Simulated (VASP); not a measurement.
Method: PBE GGA, VASP's PBE PAW potentials (set 64) (plane waves; VASP).

The input files of a VASP run:

**INCAR**
```
# general
SYSTEM  = CdSe(110) slab
PREC    = Normal
ENCUT   = 400
LREAL   = Auto
LASPH   = .TRUE.

# electronic loop
EDIFF   = 1E-5
NELM    = 100
NELMIN  = 4
ALGO    = Normal
LMAXMIX = 4

# smearing
ISMEAR  = 0
SIGMA   = 0.05

# functional
GGA     = PE

# ions
IBRION  = 2
NSW     = 120
ISIF    = 2
EDIFFG  = -0.03

# output
LWAVE   = .TRUE.
LCHARG  = .FALSE.

# other
LDIPOL  = .TRUE.
IDIPOL  = 3
DIPOL   = 0.5 0.5 0.5
```

### KPOINTS
```
Automatic mesh
0
Gamma
3 3 1
0 0 0
```

### POSCAR
```
CdSe(110) slab
1
    7.6122514664     0.0000000000     0.0000000000
   -0.0000000000     7.1547723662     0.0000000000
    0.0000000000     0.0000000000    30.7134460811
Cd Se
14 14
Direct
  0.1306684798   0.0203030073   0.2955953536
  0.8693315202   0.5203030073   0.2955953536
  0.6768078581   0.9923521690   0.3551237099
  0.3231921419   0.4923521690   0.3551237099
  0.1641221136   0.0015477332   0.4285006376
  0.8358778864   0.5015477332   0.4285006376
  0.6670657982   0.9988087331   0.5000000000
  0.3329342018   0.4988087331   0.5000000000
  0.1641221136   0.0015477332   0.5714993624
  0.8358778864   0.5015477332   0.5714993624
  0.6768078581   0.9923521690   0.6448762901
  0.3231921419   0.4923521690   0.6448762901
  0.1306684798   0.0203030073   0.7044046464
  0.8693315202   0.5203030073   0.7044046464
  0.1681413648   0.3673322969   0.2787316565
  0.8318586352   0.8673322969   0.2787316565
  0.6592918732   0.3704965903   0.3546286828
  0.3407081268   0.8704965903   0.3546286828
  0.1668020034   0.3763024187   0.4292125197
  0.8331979966   0.8763024187   0.4292125197
  0.6661123420   0.3765228361   0.5000000000
  0.3338876580   0.8765228361   0.5000000000
  0.1668020034   0.3763024187   0.5707874803
  0.8331979966   0.8763024187   0.5707874803
  0.6592918732   0.3704965903   0.6453713172
  0.3407081268   0.8704965903   0.6453713172
  0.1681413648   0.3673322969   0.7212683435
  0.8318586352   0.8673322969   0.7212683435
```

POTCAR, in this order: Cd Se (PBE.64 set). Program: vasp_std.

### Question
Predict the energy per atom (σ→0), band gap (on the k-mesh).

### Answer

```json
{
  "energy per atom (σ→0)": "-2.690 eV/atom",
  "band gap (on the k-mesh)": "1.14 eV"
}
```

OSZICAR:
```
...
  21 F= -.75326602E+02 E0= -.75326602E+02  d E =-.219214E-02
       N       E                     dE             d eps       ncg     rms          rms(c)
DAV:   1    -0.753257611188E+02    0.83823E-03   -0.22189E+00  1208   0.361E+00    0.211E-01
DAV:   2    -0.753272053313E+02   -0.14442E-02   -0.17052E-02  1313   0.343E-01    0.778E-02
DAV:   3    -0.753271863001E+02    0.19031E-04   -0.32392E-04  1392   0.513E-02    0.547E-02
DAV:   4    -0.753271697121E+02    0.16588E-04   -0.18199E-05   961   0.261E-02    0.292E-02
DAV:   5    -0.753271667296E+02    0.29825E-05   -0.43642E-05  1297   0.239E-02
  22 F= -.75327167E+02 E0= -.75327167E+02  d E =-.564591E-03
```

The cell is a thin slab with vacuum, built from CdSe (wurtzite): (110) face.
